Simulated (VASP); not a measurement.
Method: r2SCAN meta-GGA, VASP's PBE PAW potentials (set 64) (plane waves; VASP). For the first row: Settings: 400 eV cut-off, 6×6×9 Γ-centred mesh, tetrahedra with Blöchl corrections, potentials Tl_d Pt.

| system | energy (eV/atom) |
|---|---|
| TlPt (space group P6/mmm, hypothetical: CoSn type with the sites swapped, Tl on the kagome sites) | -51.8341 |
| Tl (hcp) | -53.1764 |
| Pt (fcc) | -51.4995 |

The real TlPt has Pt on the kagome sites, so the energy here is not that of the known compound. The references are the elements' solids at the same level; no temperature or zero-point terms are added.   Spin-orbit coupling is left out, which shifts such energies by up to tenths of an eV for the heavy elements here.

Problem. What is the formation energy per atom of TlPt in this hypothetical site-swapped structure?

Solution. The references average (3×(-53.1764) + 3×(-51.4995))/6 = -52.3379 eV, so the formation energy is -51.8341 − (-52.3379) = 0.504 eV/atom.
